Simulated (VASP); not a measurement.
Method: PBE GGA, VASP's PBE PAW potentials (set 64) (plane waves; VASP 6.6.1).

VASP input:

**KPOINTS**
```
Automatic mesh
0
Gamma
14 14 2
0 0 0
```

**POSCAR**
```
Rh, (111) planes slid
1.0
  2.6870060000   0.0000000000   0.0000000000
 -1.3435030000   2.3270150000   0.0000000000
 -0.1679380000  -0.0969590000  19.7453790000
Rh
9
Cart
 -0.0000006718  -0.0000003878   0.0019745379
  1.3435024823   0.7756713712   2.1959033440
 -0.0000003637   1.5513431302   4.3898321500
 -0.0000002096  -0.0000001109   6.5837609561
  1.3435029444   0.7756716481   8.7776897622
 -0.0000000695   1.5513433102  10.9716383136
  0.0000000846   0.0000000692  13.1655671197
  1.3435032386   0.7756718282  15.3594959258
  0.0000003927   1.5513435872  17.5534247318
```

INCAR:
```
# general
SYSTEM  = Rh, (111) planes slid
PREC    = Normal
ENCUT   = 400
LREAL   = Auto
LASPH   = .TRUE.
SYMPREC = 1E-4

# electronic loop
EDIFF   = 1E-6   # SCF stop (eV)
NELM    = 100   # most electronic steps
NELMIN  = 4
ALGO    = Normal   # blocked Davidson
LMAXMIX = 4   # l cut-off of mixed one-centre charges

# smearing
ISMEAR  = 1   # Methfessel-Paxton
SIGMA   = 0.1   # width (eV)

# functional
GGA     = PE   # PBE

# output
LWAVE   = .FALSE.
LCHARG  = .FALSE.
LORBIT  = 11
LVHAR   = .TRUE.
```

POTCAR, in this order: Rh_pv (PBE.64 set). Program: vasp_std. Read from the step before: WAVECAR.

Question: What will the output report for the number of irreducible k-points (NKPTS), largest plane-wave count, number of space-group operations, FFT grid (NGX, NGY, NGZ)?

Answer: 
```
Item                                           Value
--------------------------------------  ------------
number of irreducible k-points (NKPTS)           114
largest plane-wave count                        2301
number of space-group operations                   4
FFT grid (NGX, NGY, NGZ)                14 × 14 × 98
```

The cell is a supercell, built from Rh (fcc).
